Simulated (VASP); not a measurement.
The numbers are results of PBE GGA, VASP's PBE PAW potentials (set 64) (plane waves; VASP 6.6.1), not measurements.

The input files of a VASP run:

### INCAR
```
ALGO=Normal
DIPOL=0.5 0.5 0.5
EDIFF=1E-5
EDIFFG=-0.03
ENCUT=400
GGA=PE
IBRION=2
IDIPOL=3
ISIF=2
ISMEAR=0
LASPH=.TRUE.
LCHARG=.FALSE.
LDIPOL=.TRUE.
LREAL=Auto
LWAVE=.TRUE.
NELM=100
NELMIN=4
NSW=50
PREC=Normal
SIGMA=0.05
SYSTEM=MgH2(110) slab
```

File POSCAR:
```
MgH2(110) slab
1.0
  3.0091737703   0.0000000000   0.0000000000
  0.0000000000   6.3780134126   0.0000000000
  0.0000000000   0.0000000000  24.5336248684
H Mg
12 6
direct
  0.0000000000   0.5000000000   0.3190610000
  0.0000000000   0.0000000000   0.4490460000
  0.5000000000   0.8040000000   0.3700150000
  0.5000000000   0.1960000000   0.3700150000
  0.0000000000   0.5000000000   0.4209690000
  0.0000000000   0.5000000000   0.5790310000
  0.5000000000   0.3040000000   0.5000000000
  0.5000000000   0.6960000000   0.5000000000
  0.0000000000   0.0000000000   0.5509540000
  0.5000000000   0.8040000000   0.6299850000
  0.5000000000   0.1960000000   0.6299850000
  0.0000000000   0.5000000000   0.6809390000
  0.0000000000   0.0000000000   0.3700150000
  0.5000000000   0.5000000000   0.3700150000
  0.0000000000   0.5000000000   0.5000000000
  0.5000000000   0.0000000000   0.5000000000
  0.0000000000   0.0000000000   0.6299850000
  0.5000000000   0.5000000000   0.6299850000
```

KPOINTS:
```
K-points
0
Gamma
  7 3 1
0 0 0
```

POTCAR, in this order: H Mg (PBE.64 set). Program: vasp_std.

The resulting files:

OUTCAR:
```
 ion  position               nearest neighbor table
   1  0.000  0.500  0.319-  14 1.96  14 1.96
   2  0.000  0.000  0.449-  13 1.94  16 1.96  16 1.96
   3  0.500  0.804  0.370-  14 1.94  13 1.96  13 1.96
   4  0.500  0.196  0.370-  14 1.94  13 1.96  13 1.96
   5  0.000  0.500  0.421-  15 1.94  14 1.96  14 1.96
   6  0.000  0.500  0.579-  15 1.94  18 1.96  18 1.96
   7  0.500  0.304  0.500-  16 1.94  15 1.96  15 1.96
   8  0.500  0.696  0.500-  16 1.94  15 1.96  15 1.96
   9  0.000  0.000  0.551-  17 1.94  16 1.96  16 1.96
  10  0.500  0.804  0.630-  18 1.94  17 1.96  17 1.96
  11  0.500  0.196  0.630-  18 1.94  17 1.96  17 1.96
  12  0.000  0.500  0.681-  18 1.96  18 1.96
  13  0.000  0.000  0.370-   2 1.94   3 1.96   4 1.96   3 1.96   4 1.96  16 3.53  16 3.53  14 3.53
                            14 3.53  14 3.53  14 3.53
  14  0.500  0.500  0.370-   3 1.94   4 1.94   5 1.96   5 1.96   1 1.96   1 1.96  15 3.53  15 3.53
                            13 3.53  13 3.53  13 3.53  13 3.53
  15  0.000  0.500  0.500-   5 1.94   6 1.94   7 1.96   8 1.96   7 1.96   8 1.96  14 3.53  18 3.53
                            14 3.53  18 3.53  16 3.53  16 3.53  16 3.53  16 3.53
  16  0.500  0.000  0.500-   7 1.94   8 1.94   2 1.96   9 1.96   2 1.96   9 1.96  13 3.53  17 3.53
                            13 3.53  17 3.53  15 3.53  15 3.53  15 3.53  15 3.53
  17  0.000  0.000  0.630-   9 1.94  10 1.96  11 1.96  10 1.96  11 1.96  16 3.53  16 3.53  18 3.53
                            18 3.53  18 3.53  18 3.53
  18  0.500  0.500  0.630-  10 1.94  11 1.94   6 1.96   6 1.96  12 1.96  12 1.96  15 3.53  15 3.53
                            17 3.53  17 3.53  17 3.53  17 3.53
  LATTYP: Found a simple orthorhombic cell.
 ALAT       =     3.0091737703
 B/A-ratio  =     2.1195231314
 C/A-ratio  =     8.1529438780
 Subroutine PRICEL returns:
 Original cell was already a primitive cell.
 Subroutine GETGRP returns: Found  8 space group operations
The static configuration has the point symmetry D_2h.
The dynamic configuration has the point symmetry D_2h.
 Subroutine INISYM returns: Found  8 space group operations
 Subroutine IBZKPT returns following result:
 Found      8 irreducible k-points:

 Following reciprocal coordinates:
            Coordinates               Weight
  0.000000  0.000000  0.000000      1.000000
  0.142857  0.000000  0.000000      2.000000
  0.285714  0.000000  0.000000      2.000000
  0.428571  0.000000  0.000000      2.000000
  0.000000  0.333333  0.000000      2.000000
  0.142857  0.333333  0.000000      4.000000
  0.285714  0.333333  0.000000      4.000000
  0.428571  0.333333  0.000000      4.000000
   k-points           NKPTS =      8   k-points in BZ     NKDIM =      8   number of bands    NBANDS=     22
   number of dos      NEDOS =    301   number of ions     NIONS =     18
   total plane-waves  NPLWV =  61440
   dimension x,y,z NGX =    16 NGY =   32 NGZ =  120
   dimension x,y,z NGXF=    32 NGYF=   64 NGZF=  240
   ions per type =              12   6
   PREC   = normal    normal or accurate (medium, high low for compatibility)
   ISTART =      0    job   : 0-new  1-cont  2-samecut
   ICHARG =      2    charge: 1-file 2-atom 10-const
   ISPIN  =      1    spin polarized calculation?
   LNONCOLLINEAR =      F non collinear calculations
   LSORBIT =      F    spin-orbit coupling
   INIWAV =      1    electr: 0-lowe 1-rand  2-diag
   ENCUT  =  400.0 eV  29.40 Ry    5.42 a.u.   4.91 10.40 40.01*2*pi/ulx,y,z
   NELM   =    100;   NELMIN=  4; NELMDL= -5     # of ELM steps
   EDIFF  = 0.1E-04   stopping-criterion for ELM
   LREAL  =      T    real-space projection
   NLSPLINE    = F    spline interpolate recip. space projectors
   LMAXMIX     =    2 max onsite mixed and CHGCAR
   VOSKOWN=      0    Vosko Wilk Nusair interpolation
   EDIFFG = -.3E-01   stopping-criterion for IOM
   NSW    =     50    number of steps for IOM
   NBLOCK =      1;   KBLOCK =     50    inner block; outer block
   IBRION =      2    ionic relax: 0-MD 1-quasi-New 2-CG
   NFREE  =      1    steps in history (QN), initial steepest desc. (CG)
   ISIF   =      2    stress and relaxation
   ISYM   =      2    0-nonsym 1-usesym 2-fastsym
...
```

**OSZICAR**
```
...
DAV:   8    -0.515628030612E+02   -0.95955E-05   -0.84684E-07   330   0.394E-03
   2 F= -.51562803E+02 E0= -.51562803E+02  d E =-.134519E+00
       N       E                     dE             d eps       ncg     rms          rms(c)
DAV:   1    -0.516595460762E+02   -0.96753E-01   -0.43227E+00   352   0.123E+01    0.551E-01
DAV:   2    -0.516631052195E+02   -0.35591E-02   -0.12758E-01   420   0.177E+00    0.382E-01
DAV:   3    -0.516613357425E+02    0.17695E-02   -0.50725E-03   476   0.336E-01    0.187E-01
DAV:   4    -0.516614568009E+02   -0.12106E-03   -0.25750E-03   412   0.238E-01    0.356E-02
DAV:   5    -0.516618288464E+02   -0.37205E-03   -0.59159E-04   382   0.113E-01    0.147E-02
DAV:   6    -0.516619207014E+02   -0.91855E-04   -0.58779E-05   450   0.357E-02    0.888E-03
DAV:   7    -0.516619955192E+02   -0.74818E-04   -0.11446E-05   338   0.132E-02    0.255E-03
DAV:   8    -0.516620216152E+02   -0.26096E-04   -0.21187E-06   354   0.614E-03    0.178E-03
DAV:   9    -0.516620586357E+02   -0.37021E-04   -0.48811E-06   300   0.754E-03    0.945E-04
DAV:  10    -0.516620619488E+02   -0.33131E-05   -0.49098E-07   360   0.347E-03
   3 F= -.51662062E+02 E0= -.51662062E+02  d E =-.233778E+00
       N       E                     dE             d eps       ncg     rms          rms(c)
DAV:   1    -0.516884193361E+02   -0.26361E-01   -0.61569E-01   370   0.476E+00    0.208E-01
DAV:   2    -0.516875120838E+02    0.90725E-03   -0.10749E-02   412   0.451E-01    0.118E-01
DAV:   3    -0.516868511098E+02    0.66097E-03   -0.16090E-03   432   0.188E-01    0.239E-02
DAV:   4    -0.516868613181E+02   -0.10208E-04   -0.34875E-04   470   0.938E-02    0.143E-02
DAV:   5    -0.516868751687E+02   -0.13851E-04   -0.20920E-05   384   0.220E-02    0.101E-02
DAV:   6    -0.516869073445E+02   -0.32176E-04   -0.19744E-05   364   0.218E-02    0.365E-03
DAV:   7    -0.516869286893E+02   -0.21345E-04   -0.63065E-06   368   0.121E-02    0.322E-03
DAV:   8    -0.516869583087E+02   -0.29619E-04   -0.39349E-06   320   0.979E-03    0.121E-03
DAV:   9    -0.516869694105E+02   -0.11102E-04   -0.15727E-06   350   0.578E-03    0.151E-03
DAV:  10    -0.516869851219E+02   -0.15711E-04   -0.17069E-06   322   0.539E-03    0.169E-03
DAV:  11    -0.516869876595E+02   -0.25376E-05   -0.23674E-07   356   0.246E-03
   4 F= -.51686988E+02 E0= -.51686988E+02  d E =-.249257E-01
       N       E                     dE             d eps       ncg     rms          rms(c)
DAV:   1    -0.517090310928E+02   -0.22046E-01   -0.19850E+00   370   0.855E+00    0.374E-01
DAV:   2    -0.517061849895E+02    0.28461E-02   -0.36454E-02   414   0.824E-01    0.213E-01
DAV:   3    -0.517040733779E+02    0.21116E-02   -0.50452E-03   452   0.335E-01    0.457E-02
DAV:   4    -0.517041209458E+02   -0.47568E-04   -0.11477E-03   444   0.170E-01    0.255E-02
DAV:   5    -0.517041710314E+02   -0.50086E-04   -0.77737E-05   422   0.429E-02    0.179E-02
DAV:   6    -0.517042680849E+02   -0.97054E-04   -0.66090E-05   406   0.399E-02    0.648E-03
DAV:   7    -0.517043215762E+02   -0.53491E-04   -0.21083E-05   434   0.214E-02    0.570E-03
DAV:   8    -0.517043954654E+02   -0.73889E-04   -0.11120E-05   346   0.158E-02    0.197E-03
DAV:   9    -0.517044280221E+02   -0.32557E-04   -0.57075E-06   368   0.105E-02    0.276E-03
DAV:  10    -0.517044682348E+02   -0.40213E-04   -0.67065E-06   334   0.108E-02    0.383E-03
DAV:  11    -0.517044720140E+02   -0.37793E-05   -0.81121E-07   352   0.484E-03
   5 F= -.51704472E+02 E0= -.51704472E+02  d E =-.424101E-01
       N       E                     dE             d eps       ncg     rms          rms(c)
DAV:   1    -0.517079841081E+02   -0.35159E-02   -0.11374E-01   370   0.196E+00    0.903E-02
DAV:   2    -0.517078981504E+02    0.85958E-04   -0.12600E-03   406   0.178E-01    0.530E-02
DAV:   3    -0.517078341370E+02    0.64013E-04   -0.18413E-04   426   0.655E-02    0.799E-03
DAV:   4    -0.517078394674E+02   -0.53304E-05   -0.46400E-05   396   0.324E-02
   6 F= -.51707839E+02 E0= -.51707839E+02  d E =-.336745E-02
       N       E                     dE             d eps       ncg     rms          rms(c)
DAV:   1    -0.517114151835E+02   -0.35810E-02   -0.51816E-01   352   0.417E+00    0.193E-01
DAV:   2    -0.517110565602E+02    0.35862E-03   -0.58513E-03   412   0.383E-01    0.114E-01
DAV:   3    -0.517107689797E+02    0.28758E-03   -0.80789E-04   432   0.137E-01    0.183E-02
DAV:   4    -0.517107913246E+02   -0.22345E-04   -0.20365E-04   458   0.678E-02    0.101E-02
DAV:   5    -0.517107917344E+02   -0.40973E-06   -0.29696E-06   314   0.921E-03
   7 F= -.51710792E+02 E0= -.51710792E+02  d E =-.631972E-02
       N       E                     dE             d eps       ncg     rms          rms(c)
DAV:   1    -0.517136336564E+02   -0.28423E-02   -0.11830E-01   352   0.196E+00    0.908E-02
DAV:   2    -0.517136055072E+02    0.28149E-04   -0.12347E-03   382   0.179E-01    0.551E-02
DAV:   3    -0.517135556300E+02    0.49877E-04   -0.11030E-04   446   0.596E-02    0.109E-02
DAV:   4    -0.517135610513E+02   -0.54213E-05   -0.47759E-05   426   0.353E-02
   8 F= -.51713561E+02 E0= -.51713561E+02  d E =-.276932E-02
       N       E                     dE             d eps       ncg     rms          rms(c)
DAV:   1    -0.517197580232E+02   -0.62024E-02   -0.10631E+00   352   0.587E+00    0.272E-01
DAV:   2    -0.517195359383E+02    0.22208E-03   -0.11095E-02   382   0.533E-01    0.165E-01
DAV:   3    -0.517190609331E+02    0.47501E-03   -0.96871E-04   438   0.177E-01    0.338E-02
DAV:   4    -0.517191005142E+02   -0.39581E-04   -0.42838E-04   442   0.106E-01    0.107E-02
DAV:   5    -0.517191037598E+02   -0.32456E-05   -0.20069E-05   376   0.216E-02
   9 F= -.51719104E+02 E0= -.51719104E+02  d E =-.831203E-02
       N       E                     dE             d eps       ncg     rms          rms(c)
DAV:   1    -0.517196798078E+02   -0.57929E-03   -0.42233E+00   352   0.117E+01    0.537E-01
DAV:   2    -0.517190929322E+02    0.58688E-03   -0.45670E-02   370   0.107E+00    0.328E-01
DAV:   3    -0.517171723747E+02    0.19206E-02   -0.36598E-03   446   0.346E-01    0.740E-02
DAV:   4    -0.517173129697E+02   -0.14059E-03   -0.17634E-03   436   0.213E-01    0.213E-02
DAV:   5    -0.517173248754E+02   -0.11906E-04   -0.10603E-04   408   0.494E-02    0.167E-02
DAV:   6    -0.517173470840E+02   -0.22209E-04   -0.17599E-05   374   0.193E-02    0.118E-02
DAV:   7    -0.517173684453E+02   -0.21361E-04   -0.21021E-05   388   0.282E-02    0.595E-03
DAV:   8    -0.517173788347E+02   -0.10389E-04   -0.99184E-06   334   0.161E-02    0.413E-03
DAV:   9    -0.517173834583E+02   -0.46236E-05   -0.94350E-07   276   0.591E-03
  10 F= -.51717383E+02 E0= -.51717383E+02  d E =-.659172E-02
       N       E                     dE             d eps       ncg     rms          rms(c)
DAV:   1    -0.517214384373E+02   -0.40596E-02   -0.15831E+00   352   0.715E+00    0.330E-01
DAV:   2    -0.517211101089E+02    0.32833E-03   -0.15974E-02   382   0.651E-01    0.199E-01
DAV:   3    -0.517204094508E+02    0.70066E-03   -0.15328E-03   434   0.219E-01    0.363E-02
DAV:   4    -0.517204646797E+02   -0.55229E-04   -0.60620E-04   436   0.125E-01    0.133E-02
DAV:   5    -0.517204649448E+02   -0.26512E-06   -0.20092E-05   384   0.214E-02
  11 F= -.51720465E+02 E0= -.51720465E+02  d E =-.967321E-02
       N       E                     dE             d eps       ncg     rms          rms(c)
DAV:   1    -0.517226050245E+02   -0.21403E-02   -0.26494E-01   352   0.294E+00    0.143E-01
DAV:   2    -0.517227274172E+02   -0.12239E-03   -0.51075E-03   406   0.357E-01    0.933E-02
DAV:   3    -0.517226248283E+02    0.10259E-03   -0.31571E-04   458   0.903E-02    0.297E-02
DAV:   4    -0.517226254900E+02   -0.66167E-06   -0.96511E-05   464   0.503E-02
  12 F= -.51722625E+02 E0= -.51722625E+02  d E =-.216055E-02
```

### OUTCAR
```
------------------------ aborting loop because EDIFF is reached ----------------------------------------
  FORCE on cell =-STRESS in cart. coord.  units (eV):
  Direction    XX          YY          ZZ          XY          YZ          ZX
  --------------------------------------------------------------------------------------
  Total       -2.7256143     -0.5729627     -0.5606945      0.0000000      0.0000000      0.0000000
  in kB       -9.2742878     -1.9495864     -1.9078422      0.0000000      0.0000000      0.0000000
  external PRESSURE =      -4.3772388 kB  Pullay stress =       0.0000000 kB
  volume of cell :      470.86
      direct lattice vectors                 reciprocal lattice vectors
     3.009173770  0.000000000  0.000000000     0.332317133  0.000000000  0.000000000
     0.000000000  6.378013413  0.000000000     0.000000000  0.156788632  0.000000000
     0.000000000  0.000000000 24.533624868     0.000000000  0.000000000  0.040760385
 POSITION                                       TOTAL-FORCE (eV/Angst)
 -----------------------------------------------------------------------------------
      3.00917      3.18901      7.77148         0.000000      0.000000      0.014494
      0.00000      6.37801     11.03975        -0.000000      0.000000      0.002442
      1.50459      5.18426      8.95732         0.000000     -0.010028     -0.020863
      1.50459      1.19375      8.95732         0.000000      0.010028     -0.020863
      3.00917      3.18901     10.30572         0.000000      0.000000     -0.003662
      3.00917      3.18901     14.22791         0.000000      0.000000      0.003662
      1.50459      1.91895     12.26681        -0.000000     -0.004080      0.000000
      1.50459      4.45906     12.26681         0.000000      0.004080      0.000000
      3.00917      6.37801     13.49388         0.000000      0.000000     -0.002442
      1.50459      5.18426     15.57631         0.000000     -0.010028      0.020863
      1.50459      1.19375     15.57631        -0.000000      0.010028      0.020863
      0.00000      3.18901     16.76214         0.000000      0.000000     -0.014494
      3.00917      6.37801      9.18347         0.000000      0.000000      0.009516
      1.50459      3.18901      8.88892         0.000000      0.000000      0.005503
      3.00917      3.18901     12.26681         0.000000      0.000000      0.000000
      1.50459      6.37801     12.26681         0.000000      0.000000      0.000000
      0.00000      6.37801     15.35016         0.000000      0.000000     -0.009516
      1.50459      3.18901     15.64470         0.000000      0.000000     -0.005503
 -----------------------------------------------------------------------------------
    total drift:                                0.000000      0.000000      0.000000
  FREE ENERGIE OF THE ION-ELECTRON SYSTEM (eV)
  ---------------------------------------------------
  free  energy   TOTEN  =       -51.7226254900 eV

  energy  without entropy=      -51.7226254900  energy(sigma->0) =      -51.72262549

 reached required accuracy - stopping structural energy minimisation
```
(Selected blocks of OUTCAR.)

### CONTCAR
```
MgH2(110) slab
   1.00000000000000
     3.0091737702999999    0.0000000000000000    0.0000000000000000
     0.0000000000000000    6.3780134125999997    0.0000000000000000
     0.0000000000000000    0.0000000000000000   24.5336248684000005
  H               Mg
    12     6
Direct
     1.0000000000000000    0.5000000000000000    0.3167686164645193
     0.0000000000000000    1.0000000000000000    0.4499843243710551
     0.5000000000000000    0.8128330875921715    0.3651037978921599
     0.5000000000000000    0.1871669124078285    0.3651037978921599
     1.0000000000000000    0.5000000000000000    0.4200649345415969
     1.0000000000000000    0.5000000000000000    0.5799350654584030
     0.5000000000000000    0.3008700559948931    0.5000000000000000
     0.5000000000000000    0.6991299440051068    0.5000000000000000
     1.0000000000000000    1.0000000000000000    0.5500156756289449
     0.5000000000000000    0.8128330875921715    0.6348962021078400
     0.5000000000000000    0.1871669124078285    0.6348962021078400
     0.0000000000000000    0.5000000000000000    0.6832313835354807
     1.0000000000000000    1.0000000000000000    0.3743216725331258
     0.5000000000000000    0.5000000000000000    0.3623159372523616
     1.0000000000000000    0.5000000000000000    0.5000000000000000
     0.5000000000000000    1.0000000000000000    0.5000000000000000
     0.0000000000000000    1.0000000000000000    0.6256783274668742
     0.5000000000000000    0.5000000000000000    0.6376840627476384
```

The cell is a thin slab with vacuum, built from MgH2 (rutile): (110) face.
